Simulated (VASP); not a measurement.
# ZnS in VASP: how settings move the PBE single point

Aim: see what changed inputs do to the PBE single point of ZnS in the zincblende structure, under -3.0 % biaxial strain in the (111) plane, free along [111].

Program: VASP 6.6.1. PAW datasets, plane waves. Spin-unpolarised (in the reference); all numbers are computed.

**1. The system as given**

The cell comes from an earlier relaxation with r2SCAN in another program, then strained, with the atoms relaxed again. Some of the altered inputs switch spin polarisation on.

Space group R3m (No. 160), trigonal; a = 3.696 Å, c = 9.517 Å in the conventional setting, 18.76 Å³ an atom. Zn has 4 S at 2.30–2.32 Å; S has 4 Zn at 2.30–2.32 Å.

Structure file:

```
CELL_PARAMETERS angstrom
0.08931 2.70257 2.70257
2.70257 0.08931 2.70257
2.70257 2.70257 0.08931
ATOMIC_POSITIONS crystal
Zn 0.00316 0.00316 0.00316
S 0.24684 0.24684 0.24684
```

**2. Baseline**

INCAR reads:

```
ENCUT = 520.000000
SIGMA = 0.020000
EDIFF = 1.00e-07
GGA = PE
PREC = Accurate
IBRION = -1
ISIF = 2
ISMEAR = -1
NBANDS = 16
NELM = 120
NSW = 0
LASPH = .TRUE.
LCHARG = .FALSE.
LWAVE = .FALSE.
LREAL = .FALSE.
```

KPOINTS reads:

```
KPOINTS created by Atomic Simulation Environment
0
Gamma
8 8 8
0 0 0
```

POSCAR reads:

```
Zn S
 1.0000000000000000
     0.0893056153000000    2.7025688719000001    2.7025688719000001
     2.7025688719000001    0.0893056153000000    2.7025688719000001
     2.7025688719000001    2.7025688719000001    0.0893056153000000
 Zn  S
   1   1
Cartesian
  0.0173784901519031  0.0173784901519031  0.0173784901519031
  1.3562323496230970  1.3562323496230970  1.3562323496230970
```

A file KPOINTS_OPT adds named points for the levels; it doesn't enter the self-consistent loop.

Potentials: the recommended PBE PAW datasets, 18 valence electrons.

Run with:

```
$ mpirun -np 1 vasp_std
```

The closing lines of the self-consistent loop in OSZICAR:

```text
DAV:  12    -0.678181176204E+01   -0.84984E-06   -0.34232E-06  2712   0.145E-02    0.304E-03
DAV:  13    -0.678181186402E+01   -0.10199E-06   -0.25200E-07  2608   0.582E-03    0.154E-03
DAV:  14    -0.678181185501E+01    0.90174E-08   -0.19540E-08  1888   0.271E-03
   1 F= -.67818119E+01 E0= -.67818119E+01  d E =-.182956E-10
```

It took 40 s on 1 MPI rank of Intel Xeon Platinum 8488C, shared host; peak memory 0.19 GiB.

Values of the reference: energy (σ→0) -6.7818 eV, pressure 5.99 GPa, gap on the mesh 2.17 eV.

**3. Variant 1**

INCAR reads:

```
ENCUT = 520.000000
SIGMA = 0.020000
EDIFF = 1.00e-07
GGA = PE
IBRION = -1
ISIF = 2
ISMEAR = -1
NBANDS = 16
NSW = 0
LASPH = .TRUE.
LCHARG = .FALSE.
LWAVE = .FALSE.
LREAL = .FALSE.
ISPIN = 2
MAGMOM = 1 1
PREC = Single
NELM = 91
```

KPOINTS is that of step 2.

POSCAR is that of step 2.

Run with:

```
$ mpirun -np 1 vasp_std
```

Printed to the terminal (iteration lines stand in OSZICAR):

```text
POSCAR found type information on POSCAR ZnS
 POSCAR found :  2 types and       2 ions
 LDA part: xc-table for (Slater+PW92), standard interpolation
 POSCAR, INCAR and KPOINTS ok, starting setup
 FFT: planning ... GRIDC
 FFT: planning ... GRID_SOFT
 FFT: planning ... GRID
 WAVECAR not read
 entering main loop
```

OSZICAR:

```text
N       E                     dE             d eps       ncg     rms          rms(c)
DAV:   1     0.902690012056E+02    0.90269E+02   -0.89987E+03  4168   0.138E+03
DAV:   2    -0.106445396136E+01   -0.91333E+02   -0.85337E+02  4728   0.263E+02
DAV:   3    -0.673465991636E+01   -0.56702E+01   -0.56472E+01  5280   0.639E+01
DAV:   4    -0.679231725304E+01   -0.57657E-01   -0.57645E-01  4928   0.667E+00
DAV:   5    -0.679296842696E+01   -0.65117E-03   -0.65116E-03  5400   0.687E-01    0.107E+01
DAV:   6    -0.676848012622E+01    0.24488E-01   -0.83889E-01  5976   0.309E+01    0.640E+00
DAV:   7    -0.678398413439E+01   -0.15504E-01   -0.26209E-01  4680   0.446E+00    0.396E+00
DAV:   8    -0.678378939578E+01    0.19474E-03   -0.25303E-02  4704   0.144E+00    0.152E+00
DAV:   9    -0.678325309922E+01    0.53630E-03   -0.22698E-03  5160   0.970E-01    0.475E-01
DAV:  10    -0.678305528221E+01    0.19782E-03   -0.72388E-04  5096   0.356E-01    0.943E-02
DAV:  11    -0.678311342204E+01   -0.58140E-04   -0.11480E-04  5192   0.147E-01    0.650E-02
DAV:  12    -0.678316380844E+01   -0.50386E-04   -0.32228E-05  4976   0.446E-02    0.432E-02
DAV:  13    -0.678317570220E+01   -0.11894E-04   -0.13197E-05  5240   0.251E-02    0.117E-02
DAV:  14    -0.678317588421E+01   -0.18200E-06   -0.53936E-07  4872   0.895E-03    0.356E-03
DAV:  15    -0.678317615810E+01   -0.27389E-06   -0.43524E-07  5072   0.542E-03    0.180E-03
DAV:  16    -0.678317617491E+01   -0.16808E-07   -0.65407E-08  4416   0.318E-03
   1 F= -.67831762E+01 E0= -.67831762E+01  d E =-.182056E-10  mag=    -0.0000
```

From OUTCAR:

```text
k-points           NKPTS =     65   k-points in BZ     NKDIM =     65   number of bands    NBANDS=     16

   NELECT =      18.0000    total number of electrons

   dimension x,y,z NGX =    28 NGY =   28 NGZ =   28
   dimension x,y,z NGXF=    28 NGYF=   28 NGZF=   28

  energy-cutoff  :      520.00
  volume of cell :       37.52
      direct lattice vectors                 reciprocal lattice vectors
     0.089305615  2.702568872  2.702568872    -0.194441529  0.188221794  0.188221794
     2.702568872  0.089305615  2.702568872     0.188221794 -0.194441529  0.188221794
     2.702568872  2.702568872  0.089305615     0.188221794  0.188221794 -0.194441529

 k-points in reciprocal lattice and weights: KPOINTS created by Atomic Simulation Env
   0.00000000  0.00000000  0.00000000       0.002
   0.12500000  0.00000000  0.00000000       0.012
   0.25000000  0.00000000  0.00000000       0.012
   0.37500000  0.00000000  0.00000000       0.012
   0.50000000  0.00000000  0.00000000       0.006
   0.12500000  0.12500000 -0.00000000       0.012
   0.25000000  0.12500000 -0.00000000       0.023
   0.37500000  0.12500000  0.00000000       0.023
[... 57 more k-points ...]

 E-fermi :   3.0727

 k-point     1 :       0.0000    0.0000    0.0000
  band No.  band energies     occupation
      1     -10.9065      1.00000
      2      -3.9900      1.00000
      3      -3.9418      1.00000
      4      -3.9418      1.00000
      5      -3.4040      1.00000
      6      -3.4040      1.00000
      7       2.3753      1.00000
      8       2.6934      1.00000
      9       2.6934      1.00000
     10       4.8625      0.00000
     11       8.5875      0.00000
     12       9.1935      0.00000
     13       9.1935      0.00000
     14      14.4209      0.00000
     15      14.4209      0.00000
     16      14.7585      0.00000

 k-point     2 :       0.1250    0.0000    0.0000
  band No.  band energies     occupation
      1     -10.7750      1.00000
      2      -3.9731      1.00000
      3      -3.9374      1.00000
      4      -3.9204      1.00000
      5      -3.4080      1.00000
      6      -3.4046      1.00000
      7       1.5089      1.00000
      8       2.2568      1.00000
      9       2.5280      1.00000
     10       5.6314      0.00000
     11       8.9201      0.00000
     12       9.0728      0.00000
     13       9.4401      0.00000
     14      13.6715      0.00000
     15      13.8621      0.00000
     16      15.5233      0.00000

 k-point     3 :       0.2500    0.0000    0.0000
  band No.  band energies     occupation
      1     -10.4293      1.00000
      2      -3.9345      1.00000
      3      -3.8833      1.00000
      4      -3.8756      1.00000
      5      -3.4086      1.00000
      6      -3.3961      1.00000
      7      -0.2863      1.00000
      8       1.8956      1.00000
      9       2.1709      1.00000
     10       6.0860      0.00000
     11       9.3015      0.00000
     12       9.7172      0.00000
     13       9.8490      0.00000
     14      13.3135      0.00000
     15      13.8281      0.00000
     16      14.8669      0.00000

[... the tables of k-points 4 to 65 left out ...]

  Total        1.4122382      1.4122382      1.4122382     -0.3881417     -0.3881417     -0.3881417
  in kB       60.3015538     60.3015538     60.3015538    -16.5733733    -16.5733733    -16.5733733
  external PRESSURE =      60.3015538 kB  Pullay stress =       0.0000000 kB

 POSITION                                       TOTAL-FORCE (eV/Angst)
 -----------------------------------------------------------------------------------
      0.01738      0.01738      0.01738         0.008528      0.008528      0.008528
      1.35623      1.35623      1.35623        -0.008528     -0.008528     -0.008528
 -----------------------------------------------------------------------------------
    total drift:                               -0.000913     -0.000913     -0.000877

  FREE ENERGIE OF THE ION-ELECTRON SYSTEM (eV)
  ---------------------------------------------------
  free  energy   TOTEN  =        -6.7831761749 eV

  energy  without entropy=       -6.7831761749  energy(sigma->0) =       -6.78317617
```

Run time: 78 s. Hardware: 1 MPI rank of Intel Xeon Platinum 8488C, shared host; peak memory 0.16 GiB.

Changed: ISPIN = 2, MAGMOM = 1 1, PREC = Single, NELM = 91. The run ends normally. Against the reference the energy moves by -0.7 meV/atom. The run starts with moments and ends with 0.00 μB a cell: no net moment is left.

**4. Variant 2**

INCAR reads:

```
ENCUT = 520.000000
SIGMA = 0.020000
EDIFF = 1.00e-07
PREC = Accurate
IBRION = -1
ISIF = 2
ISMEAR = -1
NBANDS = 16
NSW = 0
LASPH = .TRUE.
LCHARG = .FALSE.
LWAVE = .FALSE.
LREAL = .FALSE.
GGA = 91
AMIX = 0.2
BMIX = 0.0001
NELM = 88
```

KPOINTS is that of step 2.

POSCAR is that of step 2.

Run with:

```
$ mpirun -np 1 vasp_std
```

Printed to the terminal (iteration lines stand in OSZICAR):

```text
POSCAR found type information on POSCAR ZnS
 POSCAR found :  2 types and       2 ions
 -----------------------------------------------------------------------------
|                                                                             |
|                                                                             |
|     You enforced a specific xc type in the INCAR file but a different       |
|     I HOPE YOU KNOW WHAT YOU ARE DOING!                                     |
|                                                                             |
 -----------------------------------------------------------------------------

 LDA part: xc-table for (Slater(with rela. corr.)+CA(PZ))
 , standard interpolation
 POSCAR, INCAR and KPOINTS ok, starting setup
 FFT: planning ... GRIDC
 FFT: planning ... GRID_SOFT
 FFT: planning ... GRID
 WAVECAR not read
 entering main loop
```

OSZICAR:

```text
N       E                     dE             d eps       ncg     rms          rms(c)
DAV:   1     0.895109768517E+02    0.89511E+02   -0.89986E+03  2088   0.138E+03
DAV:   2    -0.152256093123E+01   -0.91034E+02   -0.85280E+02  2344   0.261E+02
DAV:   3    -0.721296872460E+01   -0.56904E+01   -0.56672E+01  2648   0.639E+01
DAV:   4    -0.727153962849E+01   -0.58571E-01   -0.58559E-01  2424   0.672E+00
DAV:   5    -0.727220091534E+01   -0.66129E-03   -0.66127E-03  2704   0.693E-01    0.743E+00
DAV:   6    -0.694281086836E+01    0.32939E+00   -0.26307E-01  3128   0.181E+01    0.656E+00
DAV:   7    -0.682724275788E+01    0.11557E+00   -0.38389E-01  3304   0.145E+01    0.446E+00
DAV:   8    -0.682789252471E+01   -0.64977E-03   -0.12861E-01  2488   0.615E+00    0.157E+00
DAV:   9    -0.682660287393E+01    0.12897E-02   -0.82920E-03  2408   0.144E+00    0.244E-01
DAV:  10    -0.682600721860E+01    0.59566E-03   -0.18335E-03  2744   0.522E-01    0.582E-02
DAV:  11    -0.682602845948E+01   -0.21241E-04   -0.17663E-04  2736   0.120E-01    0.291E-02
DAV:  12    -0.682603722131E+01   -0.87618E-05   -0.37975E-05  3040   0.745E-02    0.246E-02
DAV:  13    -0.682604110087E+01   -0.38796E-05   -0.10883E-05  2800   0.525E-02    0.292E-03
DAV:  14    -0.682604113430E+01   -0.33435E-07   -0.15482E-06  2456   0.188E-02    0.370E-03
DAV:  15    -0.682604110869E+01    0.25612E-07   -0.16706E-07  2352   0.751E-03
   1 F= -.68260411E+01 E0= -.68260411E+01  d E =-.111631E-10
```

Parts of OUTCAR:

```text
k-points           NKPTS =     65   k-points in BZ     NKDIM =     65   number of bands    NBANDS=     16

   NELECT =      18.0000    total number of electrons

   dimension x,y,z NGX =    28 NGY =   28 NGZ =   28
   dimension x,y,z NGXF=    56 NGYF=   56 NGZF=   56

  energy-cutoff  :      520.00
  volume of cell :       37.52
      direct lattice vectors                 reciprocal lattice vectors
     0.089305615  2.702568872  2.702568872    -0.194441529  0.188221794  0.188221794
     2.702568872  0.089305615  2.702568872     0.188221794 -0.194441529  0.188221794
     2.702568872  2.702568872  0.089305615     0.188221794  0.188221794 -0.194441529

 k-points in reciprocal lattice and weights: KPOINTS created by Atomic Simulation Env
   0.00000000  0.00000000  0.00000000       0.002
   0.12500000  0.00000000  0.00000000       0.012
   0.25000000  0.00000000  0.00000000       0.012
   0.37500000  0.00000000  0.00000000       0.012
   0.50000000  0.00000000  0.00000000       0.006
   0.12500000  0.12500000 -0.00000000       0.012
   0.25000000  0.12500000 -0.00000000       0.023
   0.37500000  0.12500000  0.00000000       0.023
[... 57 more k-points ...]

 E-fermi :   3.0219

 k-point     1 :       0.0000    0.0000    0.0000
  band No.  band energies     occupation
      1     -10.9470      2.00000
      2      -4.0865      2.00000
      3      -4.0395      2.00000
      4      -4.0395      2.00000
      5      -3.5065      2.00000
      6      -3.5065      2.00000
      7       2.3140      2.00000
      8       2.6324      2.00000
      9       2.6324      2.00000
     10       4.7898      0.00000
     11       8.5303      0.00000
     12       9.1356      0.00000
     13       9.1356      0.00000
     14      14.3821      0.00000
     15      14.3821      0.00000
     16      14.6826      0.00000

 k-point     2 :       0.1250    0.0000    0.0000
  band No.  band energies     occupation
      1     -10.8155      2.00000
      2      -4.0695      2.00000
      3      -4.0343      2.00000
      4      -4.0182      2.00000
      5      -3.5104      2.00000
      6      -3.5071      2.00000
      7       1.4462      2.00000
      8       2.1957      2.00000
      9       2.4672      2.00000
     10       5.5601      0.00000
     11       8.8617      0.00000
     12       9.0121      0.00000
     13       9.3816      0.00000
     14      13.6258      0.00000
     15      13.8174      0.00000
     16      15.4471      0.00000

 k-point     3 :       0.2500    0.0000    0.0000
  band No.  band energies     occupation
      1     -10.4696      2.00000
      2      -4.0295      2.00000
      3      -3.9794      2.00000
      4      -3.9734      2.00000
      5      -3.5111      2.00000
      6      -3.4988      2.00000
      7      -0.3510      2.00000
      8       1.8352      2.00000
      9       2.1107      2.00000
     10       6.0178      0.00000
     11       9.2411      0.00000
     12       9.6577      0.00000
     13       9.7810      0.00000
     14      13.2648      0.00000
     15      13.7809      0.00000
     16      14.7923      0.00000

[... the tables of k-points 4 to 65 left out ...]

  Total        1.3790047      1.3790047      1.3790047     -0.3934755     -0.3934755     -0.3934755
  in kB       58.8825094     58.8825094     58.8825094    -16.8011226    -16.8011226    -16.8011226
  external PRESSURE =      58.8825094 kB  Pullay stress =       0.0000000 kB

 POSITION                                       TOTAL-FORCE (eV/Angst)
 -----------------------------------------------------------------------------------
      0.01738      0.01738      0.01738         0.009564      0.009564      0.009564
      1.35623      1.35623      1.35623        -0.009564     -0.009564     -0.009564
 -----------------------------------------------------------------------------------
    total drift:                               -0.000046     -0.000046     -0.000045

  FREE ENERGIE OF THE ION-ELECTRON SYSTEM (eV)
  ---------------------------------------------------
  free  energy   TOTEN  =        -6.8260411087 eV

  energy  without entropy=       -6.8260411087  energy(sigma->0) =       -6.82604111
```

It took 36 s on 1 MPI rank of Intel Xeon Platinum 8488C, shared host; peak memory 0.17 GiB.

Changed: GGA = 91, AMIX = 0.2, BMIX = 0.0001, NELM = 88. VASP runs to the end. Its total energy is on another scale than the reference's. The functional is now PW91, on datasets made with PBE.

[end of part 1 of 2]
